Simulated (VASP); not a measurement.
Energy against volume of Be2C (antifluorite). Computed with PBE GGA with D4 dispersion, VASP's PBE PAW potentials (set 64) (plane waves; VASP). Settings: 520 eV cut-off, 9×9×9 Γ-centred mesh, Gaussian smearing of 0.050 eV, potentials Be C.

```json
[
 {"V (Å³/atom)": "6.457", "E (eV/atom)": "-5.97771"},
 {"V (Å³/atom)": "6.657", "E (eV/atom)": "-5.98142"},
 {"V (Å³/atom)": "6.856", "E (eV/atom)": "-5.97739"},
 {"V (Å³/atom)": "7.056", "E (eV/atom)": "-5.96632"}
]
```

Question: Fit these four points and predict the energy of the run at 6.257 Å³/atom.

Answer: A cubic in V^(−2/3), the third-order Birch-Murnaghan form, passes through the four points with V0 = 6.65 Å³/atom and B0 = 208 GPa, and gives -5.9654 eV/atom there. The run gave -5.9651 eV/atom, +0.3 meV/atom from the fit; all five points give B0 = 210 GPa.

The compound is Be2C in the antifluorite structure. It was relaxed first.
